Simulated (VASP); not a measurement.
VASP runs on InPd (space group Pm-3m) share one base input (PBE GGA, plane waves, VASP's PBE PAW potentials (set 64)) and change the settings named in each case.

**KPOINTS**
```
Regular mesh
0
Gamma
 13 13 13
0 0 0
```

**POSCAR**
```
InPd
1
    3.2980550000     0.0000000000     0.0000000000
    0.0000000000     3.2980550000     0.0000000000
    0.0000000000     0.0000000000     3.2980550000
In Pd
1 1
Direct
  0.0000000000   0.0000000000   0.0000000000
  0.5000000000   0.5000000000   0.5000000000
```

INCAR:
```
# general
SYSTEM  = InPd
PREC    = Accurate
ENCUT   = 300
LREAL   = .FALSE.
LASPH   = .TRUE.

# electronic loop
EDIFF   = 1E-6
NELM    = 100
ALGO    = Normal
LMAXMIX = 4

# smearing
ISMEAR  = 0
SIGMA   = 0.2

# functional
GGA     = PE

# ions
ISIF    = 2

# output
LWAVE   = .FALSE.
LCHARG  = .FALSE.
```

POTCAR, in this order: In_d Pd (PBE.64 set). Program: vasp_std.

```tsv
change	E(σ→0) (eV/atom)	pressure (GPa)	−TS (eV)
base run	-4.3748	0.44	-0.0162
GGA removed, POTCAR In_d Pd (LDA.64 set)	…	…	…
GGA_COMPAT = .FALSE., LNONCOLLINEAR = .TRUE., LSORBIT = .TRUE., MAGMOM = 0.0 0.0 0.0 0.0 0.0 0.0, program vasp_ncl	-4.4078	0.38	-0.0163
KPOINTS 6×6×6 Γ-centred mesh	-4.3605	0.57	-0.0202
```

Q: Some entries are withheld; supply them.

A: 
- GGA removed, POTCAR In_d Pd (LDA.64 set), E(σ→0) (eV/atom): -5.3647
- GGA removed, POTCAR In_d Pd (LDA.64 set), pressure (GPa): -9.36
- GGA removed, POTCAR In_d Pd (LDA.64 set), −TS (eV): -0.0164

Energies of different potentials or functionals have different zeros. At this cut-off the stress carries a Pulay error, which pulls relaxed volumes low.

The structure comes from a computed database's InPd entry; how it stands against other phases isn't given here. The cell was not relaxed at this level, and it may have been scaled. The electron count is odd and the run is not spin-polarised, which forces a metal.
